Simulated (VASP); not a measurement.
# Quasiparticle energies of SnSe in VASP

How does the gap of SnSe change from the starting functional to GW? The cell has space group Pnma, a computed entry that need not be the common form of this compound. The start joins lattice constants measured in a paper with the fractional positions of a database entry.

Method: PBE; plane waves and PAW (Sn_d, Se), in the first sound run; inputs show where later runs differ, in VASP 6.6.1.

## 1. Set-up

It takes space group Pnma (No. 62, orthorhombic). Conventional cell: a = 11.501 Å, b = 4.153 Å, c = 4.446 Å, α = 90.00°, β = 90.00°, γ = 90.00°. Nearest to Sn lie 3 Se at 2.71 to 2.72 Å. Nearest to Se lie 3 Sn at 2.71 to 2.72 Å. Farther neighbours and most contacts between anions are not listed.

Coordinates:

```
Sn Se
1.0
    11.50100    0.00000    0.00000
     0.00000    4.15300    0.00000
     0.00000    0.00000    4.44600
Sn Se
4 4
Direct
  0.61879 0.75000 0.37655
  0.88121 0.25000 0.87655
  0.38121 0.25000 0.62345
  0.11879 0.75000 0.12345
  0.14855 0.25000 0.50918
  0.64855 0.25000 0.99082
  0.35145 0.75000 0.00918
  0.85145 0.75000 0.49082
```

## 2. Relaxation

The atoms are relaxed first inside the given cell, which is kept (ISIF = 2), since band edges depend on the positions.

Input file INCAR:

```
SYSTEM = SnSe
PREC = Accurate
ENCUT = 400
EDIFF = 1E-06
NELM = 100
ISMEAR = 0
SIGMA = 0.05
LREAL = .FALSE.
ALGO = Normal
GGA = PE
NBANDS = 49
LWAVE = .FALSE.
LCHARG = .FALSE.
KPAR = 4
IBRION = 2
NSW = 60
ISIF = 2
EDIFFG = -0.01
```

Input file POSCAR:

```
SnSe
1.0
   11.5010000000      0.0000000000      0.0000000000
    0.0000000000      4.1530000000      0.0000000000
    0.0000000000      0.0000000000      4.4460000000
Sn Se
4 4
Direct
    0.6187868500      0.7500000000      0.3765543000
    0.8812131500      0.2500000000      0.8765543000
    0.3812131500      0.2500000000      0.6234457000
    0.1187868500      0.7500000000      0.1234457000
    0.1485530300      0.2500000000      0.5091818000
    0.6485530300      0.2500000000      0.9908182000
    0.3514469700      0.7500000000      0.0091818000
    0.8514469700      0.7500000000      0.4908182000
```

Input file KPOINTS:

```
Automatic mesh
0
Gamma
2 5 5
0 0 0
```

Potentials, in the order of the species: Sn_d and Se (PBE family, release 64).

Command:

```console
$ mpirun -np 8 vasp_std
```

The log of the run:

```text
[banner, memory and clock lines left out]
running    8 mpi-ranks, on    1 nodes
 distrk:  each k-point on    2 cores,    4 groups
 distr:  one band on    1 cores,    2 groups

 POSCAR found type information on POSCAR SnSe
 POSCAR found :  2 types and       8 ions
|                                                                             |
|           W    W    AA    RRRRR   N    N  II  N    N   GGGG   !!!           |
|           W    W   A  A   R    R  NN   N  II  NN   N  G    G  !!!           |
|           W    W  A    A  R    R  N N  N  II  N N  N  G       !!!           |
|           W WW W  AAAAAA  RRRRR   N  N N  II  N  N N  G  GGG   !            |
|           WW  WW  A    A  R   R   N   NN  II  N   NN  G    G                |
|           W    W  A    A  R    R  N    N  II  N    N   GGGG   !!!           |
|                                                                             |
|     For optimal performance we recommend to set                             |
|       NCORE = 2 up to number-of-cores-per-socket                            |
|     NCORE specifies how many cores store one orbital (NPAR=cpu/NCORE).      |
|     This setting can greatly improve the performance of VASP for DFT.       |
|     The default, NCORE=1 might be grossly inefficient on modern             |
|     multi-core architectures or massively parallel machines. Do your        |
|     Unfortunately you need to use the default for GW and RPA                |
|     calculations (for HF NCORE is supported but not extensively tested      |
|     yet).                                                                   |
|                                                                             |

 LDA part: xc-table for (Slater+PW92), standard interpolation
|                                                                             |
|           W    W    AA    RRRRR   N    N  II  N    N   GGGG   !!!           |
|           W    W   A  A   R    R  NN   N  II  NN   N  G    G  !!!           |
|           W    W  A    A  R    R  N N  N  II  N N  N  G       !!!           |
|           W WW W  AAAAAA  RRRRR   N  N N  II  N  N N  G  GGG   !            |
|           WW  WW  A    A  R   R   N   NN  II  N   NN  G    G                |
|           W    W  A    A  R    R  N    N  II  N    N   GGGG   !!!           |
|                                                                             |
|     The number of bands has been changed from the values supplied in        |
|     The orbitals not found in the WAVECAR file will be initialized with     |
|     random numbers, which is usually adequate. For correlated               |
|     calculations, however, you should redo the groundstate calculation.     |
|     I found NBANDS = 49. Now, NBANDS = 50.                                  |
|                                                                             |

 POSCAR, INCAR and KPOINTS ok, starting setup
 FFT: planning ... GRIDC
 FFT: planning ... GRID_SOFT
 FFT: planning ... GRID
 WAVECAR not read
 entering main loop
       N       E                     dE             d eps       ncg     rms          rms(c)
DAV:   1     0.800442061079E+03    0.80044E+03   -0.31910E+04  1930   0.177E+03
DAV:   2     0.103425059417E+03   -0.69702E+03   -0.67322E+03  1816   0.527E+02
DAV:   3    -0.243713040436E+02   -0.12780E+03   -0.12250E+03  2118   0.189E+02
DAV:   4    -0.329953444795E+02   -0.86240E+01   -0.84925E+01  2118   0.510E+01
DAV:   5    -0.332681181603E+02   -0.27277E+00   -0.27192E+00  2116   0.957E+00    0.696E+00
DAV:   6    -0.326046851971E+02    0.66343E+00   -0.11111E+00  2498   0.537E+00    0.437E+00
DAV:   7    -0.325894256752E+02    0.15260E-01   -0.59170E-01  2302   0.276E+00    0.147E+00
DAV:   8    -0.325842122070E+02    0.52135E-02   -0.62410E-02  2396   0.163E+00    0.348E-01
DAV:   9    -0.325847669404E+02   -0.55473E-03   -0.76663E-03  2148   0.584E-01    0.104E-01
DAV:  10    -0.325848673839E+02   -0.10044E-03   -0.74631E-04  2288   0.135E-01    0.555E-02
DAV:  11    -0.325849264861E+02   -0.59102E-04   -0.23901E-04  2338   0.935E-02    0.220E-02
DAV:  12    -0.325849112861E+02    0.15200E-04   -0.46507E-05  2358   0.394E-02    0.760E-03
DAV:  13    -0.325849120320E+02   -0.74592E-06   -0.68158E-06  1648   0.995E-03
   1 F= -.32584912E+02 E0= -.32584912E+02  d E =-.325849E+02
 curvature:   0.00 expect dE= 0.000E+00 dE for cont linesearch  0.000E+00
 trial: gam= 0.00000 g(F)=  0.159E+00 g(S)=  0.000E+00 ort = 0.000E+00 (trialstep = 0.100E+01)
 search vector abs. value=  0.159E+00
 bond charge predicted
       N       E                     dE             d eps       ncg     rms          rms(c)
DAV:   1    -0.326193532108E+02   -0.34442E-01   -0.25484E+01  2004   0.208E+01    0.118E+00
DAV:   2    -0.327088851825E+02   -0.89532E-01   -0.96303E-01  2502   0.520E+00    0.378E-01
DAV:   3    -0.327092034118E+02   -0.31823E-03   -0.11708E-02  2124   0.656E-01    0.288E-01
DAV:   4    -0.327089270274E+02    0.27638E-03   -0.16145E-03  2268   0.221E-01    0.113E-01
DAV:   5    -0.327089665838E+02   -0.39556E-04   -0.38025E-04  2000   0.759E-02    0.372E-02
DAV:   6    -0.327089649203E+02    0.16635E-05   -0.14781E-05  1794   0.183E-02    0.238E-02
DAV:   7    -0.327089616346E+02    0.32856E-05   -0.10426E-05  1624   0.132E-02    0.769E-03
DAV:   8    -0.327089621716E+02   -0.53699E-06   -0.36761E-06  1518   0.709E-03
   2 F= -.32708962E+02 E0= -.32708962E+02  d E =-.124050E+00
[... from here on, the cycles between the ionic steps are left out ...]
   3 F= -.32773370E+02 E0= -.32773370E+02  d E =-.188458E+00
   4 F= -.32773371E+02 E0= -.32773371E+02  d E =-.188459E+00
   5 F= -.32774415E+02 E0= -.32774415E+02  d E =-.104407E-02
   6 F= -.32776921E+02 E0= -.32776921E+02  d E =-.354951E-02
   7 F= -.32779127E+02 E0= -.32779127E+02  d E =-.575630E-02
   8 F= -.32779143E+02 E0= -.32779143E+02  d E =-.577182E-02
   9 F= -.32779466E+02 E0= -.32779466E+02  d E =-.323646E-03
 trial-energy change:   -0.000324  1 .order   -0.000327   -0.000816    0.000162
 step:   3.1182(harm=  3.1182)  dis= 0.00514  next Energy=   -32.779483 (dE=-0.340E-03)
 bond charge predicted
       N       E                     dE             d eps       ncg     rms          rms(c)
DAV:   1    -0.327794470159E+02    0.20207E-04   -0.72362E-03  1866   0.344E-01    0.214E-02
DAV:   2    -0.327794781911E+02   -0.31175E-04   -0.32806E-04  2364   0.879E-02    0.679E-03
DAV:   3    -0.327794783204E+02   -0.12929E-06   -0.58034E-06  1706   0.133E-02
  10 F= -.32779478E+02 E0= -.32779478E+02  d E =-.335509E-03
 curvature:  -1.93 expect dE=-0.511E-04 dE for cont linesearch -0.914E-06
 trial: gam= 0.08162 g(F)=  0.265E-04 g(S)=  0.000E+00 ort = 0.113E-04 (trialstep = 0.361E+01)
 search vector abs. value=  0.301E-04
 reached required accuracy - stopping structural energy minimisation
```

Run time: 94 s. Hardware: 8 MPI ranks of Intel Xeon Platinum 8488C (Sapphire Rapids), shared host; peak memory 1.9 GiB.

The logs omit lines about the potential files and the build; timing stands in the text.

From OUTCAR (step 2):

```text
ion  position               nearest neighbor table
   1  0.619  0.750  0.377-   6 2.71   6 2.71   8 2.72   3 3.60   3 3.60
   2  0.881  0.250  0.877-   8 2.71   8 2.71   6 2.72   4 3.60   4 3.60
   3  0.381  0.250  0.623-   7 2.71   7 2.71   5 2.72   1 3.60   1 3.60
   4  0.119  0.750  0.123-   5 2.71   5 2.71   7 2.72   2 3.60   2 3.60
   5  0.149  0.250  0.509-   4 2.71   4 2.71   3 2.72
   6  0.649  0.250  0.991-   1 2.71   1 2.71   2 2.72
   7  0.351  0.750  0.009-   3 2.71   3 2.71   4 2.72
   8  0.851  0.750  0.491-   2 2.71   2 2.71   1 2.72

  LATTYP: Found a simple orthorhombic cell.
 ALAT       =     4.1530000000
 B/A-ratio  =     1.0705514086
 C/A-ratio  =     2.7693233807

 Subroutine GETGRP returns: Found  8 space group operations
 (whereof  2 operations were pure point group operations)

The static configuration has the point symmetry S_2 .
 The point group associated with its full space group is D_2h.

 Found     18 irreducible k-points:

   k-points           NKPTS =     18   k-points in BZ     NKDIM =     18   number of bands    NBANDS=     50

   dimension x,y,z NGX =    80 NGY =   28 NGZ =   30
   dimension x,y,z NGXF=   160 NGYF=   56 NGZF=   60

   ENCUT  =  400.0 eV  29.40 Ry    5.42 a.u.  18.76  6.77  7.25*2*pi/ulx,y,z

   NELECT =      80.0000    total number of electrons

 k-points in reciprocal lattice and weights: Automatic mesh
   0.00000000  0.00000000  0.00000000       0.020
   0.50000000  0.00000000  0.00000000       0.020
   0.00000000  0.20000000  0.00000000       0.040
   0.50000000  0.20000000  0.00000000       0.040
   0.00000000  0.40000000  0.00000000       0.040
   0.50000000  0.40000000  0.00000000       0.040
   0.00000000  0.00000000  0.20000000       0.040
   0.50000000  0.00000000  0.20000000       0.040
   0.00000000  0.20000000  0.20000000       0.080
[...]
0.00000000  0.40000000  0.40000000       0.080
   0.50000000  0.40000000  0.40000000       0.080

 average (electrostatic) potential at core
       1-101.4544       2-101.4544       3-101.4544       4-101.4544       5 -52.5864
       6 -52.5864       7 -52.5864       8 -52.5864

 E-fermi :   5.6869

 k-point     1 :       0.0000    0.0000    0.0000
  band No.  band energies     occupation
    ...
     36       3.6258      2.00000
     37       3.9590      2.00000
     38       4.3129      2.00000
     39       4.7905      2.00000
     40       4.9856      2.00000
     41       6.1460      0.00000
     42       8.3705      0.00000
     43       8.5912      0.00000
     44       8.5994      0.00000
     45       8.7879      0.00000
    ...

 k-point     2 :       0.5000    0.0000    0.0000
  band No.  band energies     occupation
    ...
     36       3.3433      2.00000
     37       3.6740      2.00000
     38       3.6740      2.00000
     39       4.9525      2.00000
     40       4.9525      2.00000
     41       8.0760      0.00000
     42       8.0760      0.00000
     43       8.2250      0.00000
     44       8.2250      0.00000
     45       9.2811      0.00000
    ...

 k-point     3 :       0.0000    0.2000    0.0000
  band No.  band energies     occupation
    ...
     36       3.7578      2.00000
     37       3.9525      2.00000
     38       4.7843      2.00000
     39       4.8197      2.00000
     40       4.9313      2.00000
     41       6.4398      0.00000
     42       7.0194      0.00000
     43       8.1319      0.00000
     44       8.3695      0.00000
     45       8.4194      0.00000
    ...

  Total        2.7909992      2.7301035      2.3997185      0.0000000      0.0000000      0.0000000
  in kB       21.0573302     20.5978888     18.1052235      0.0000000      0.0000000      0.0000000
  external PRESSURE =      19.9201475 kB  Pullay stress =       0.0000000 kB

  energy-cutoff  :      400.00
  volume of cell :      212.36
      direct lattice vectors                 reciprocal lattice vectors
    11.501000000  0.000000000  0.000000000     0.086948961  0.000000000  0.000000000
     0.000000000  4.153000000  0.000000000     0.000000000  0.240789791  0.000000000
     0.000000000  0.000000000  4.446000000     0.000000000  0.000000000  0.224921278

 POSITION                                       TOTAL-FORCE (eV/Angst)
 -----------------------------------------------------------------------------------
      7.09597      3.11475      1.75401         0.002627     -0.000000      0.006003
     10.15553      1.03825      3.97701        -0.002627      0.000000      0.006003
      4.40503      1.03825      2.69199        -0.002627     -0.000000     -0.006003
      1.34547      3.11475      0.46899         0.002627     -0.000000     -0.006003
      1.65292      1.03825      2.33387         0.001579     -0.000000     -0.009576
      7.40342      1.03825      4.33513         0.001579     -0.000000      0.009576
      4.09758      3.11475      0.11087        -0.001579      0.000000     -0.009576
      9.84808      3.11475      2.11213        -0.001579     -0.000000      0.009576
 -----------------------------------------------------------------------------------
    total drift:                                0.000000      0.000000      0.000000

  FREE ENERGIE OF THE ION-ELECTRON SYSTEM (eV)
  ---------------------------------------------------
  free  energy   TOTEN  =       -32.7794783204 eV

  energy  without entropy=      -32.7794783204  energy(sigma->0) =      -32.77947832

 reached required accuracy - stopping structural energy minimisation

[... 3 further parts left out ...]
```

CONTCAR:

```
SnSe
   1.00000000000000
    11.5009999999999994    0.0000000000000000    0.0000000000000000
     0.0000000000000000    4.1529999999999996    0.0000000000000000
     0.0000000000000000    0.0000000000000000    4.4459999999999997
  Sn              Se
     4     4
Direct
     0.6169867850186916    0.7500000000000000    0.3945152292076584
     0.8830132149813084    0.2500000000000000    0.8945152292076584
     0.3830132149813085    0.2500000000000000    0.6054847707923416
     0.1169867850186915    0.7500000000000000    0.1054847707923416
     0.1437199998043380    0.2500000000000000    0.5249365116808833
     0.6437199998043380    0.2500000000000000    0.9750634883191167
     0.3562800001956620    0.7500000000000000    0.0249365116808831
     0.8562800001956620    0.7500000000000000    0.4750634883191169
```

The run keeps the 8 symmetry operations of its start, so it cannot find a distortion of lower symmetry.

Relaxation path:

| step | energy less that of the first step (eV) | largest force (eV/Å) |
| --- | --- | --- |
| 1 | 0.0000 | 0.7069 |
| 2 | -0.1240 | 0.3911 |
| 3 | -0.1885 | 0.0615 |
| 4 | -0.1885 | 0.0549 |
| 5 | -0.1895 | 0.0476 |
| 6 | -0.1920 | 0.0306 |
| 7 | -0.1942 | 0.0268 |
| 8 | -0.1942 | 0.0274 |
| 9 | -0.1946 | 0.0123 |
| 10 | -0.1946 | 0.0097 |

The atoms that moved most (Å):

| atom | dx | dy | dz | length |
| --- | --- | --- | --- | --- |
| Se8 | 0.056 | 0.000 | -0.070 | 0.089 |
| Se5 | -0.056 | 0.000 | 0.070 | 0.089 |
| Se6 | -0.056 | 0.000 | -0.070 | 0.089 |
| Se7 | 0.056 | 0.000 | 0.070 | 0.089 |
| Sn4 | -0.021 | 0.000 | -0.080 | 0.082 |
| Sn2 | 0.021 | 0.000 | 0.080 | 0.082 |
| Sn3 | 0.021 | 0.000 | -0.080 | 0.082 |
| Sn1 | -0.021 | 0.000 | 0.080 | 0.082 |

Final coordinates:

```cif
data_structure
_symmetry_space_group_name_H-M 'P 1'
_symmetry_Int_Tables_number 1
_cell_length_a 11.5010
_cell_length_b 4.1530
_cell_length_c 4.4460
_cell_angle_alpha 90.000
_cell_angle_beta 90.000
_cell_angle_gamma 90.000
_cell_volume 212.36
loop_
_atom_site_label
_atom_site_type_symbol
_atom_site_fract_x
_atom_site_fract_y
_atom_site_fract_z
_atom_site_occupancy
Sn1 Sn 0.61699 0.75000 0.39452 1
Sn2 Sn 0.88301 0.25000 0.89452 1
Sn3 Sn 0.38301 0.25000 0.60548 1
Sn4 Sn 0.11699 0.75000 0.10548 1
Se5 Se 0.14372 0.25000 0.52494 1
Se6 Se 0.64372 0.25000 0.97506 1
Se7 Se 0.35628 0.75000 0.02494 1
Se8 Se 0.85628 0.75000 0.47506 1
```

This step gave:

```yaml
free_energy_toten: -32.78 eV
fermi_energy: 5.687 eV
pressure: 1.992 GPa
```

At PBE, with these data sets, the largest force is down to 0.0097 eV/Å.

[end of part 1 of 4]

[Lines on the potential files, build, host, timing and source positions are cut from VASP's logs without a mark.]

[Logs are printed without paths, hosts, clocks, repeated set-up lines and the standing remarks that a program may print on its own settings, such as how far it seeks lower states.]

[Hosts, paths, dates, database ids (printed as entryN), source tags and the programs' standing remarks are cut or masked in the printed files.]

[Pressures printed for these runs are not shown converged in the cutoff: they can be off by several GPa and have the wrong sign.]

[In band tables of VASP the shares of atoms and orbitals are scaled to a sum of 1 inside the atoms' spheres.]
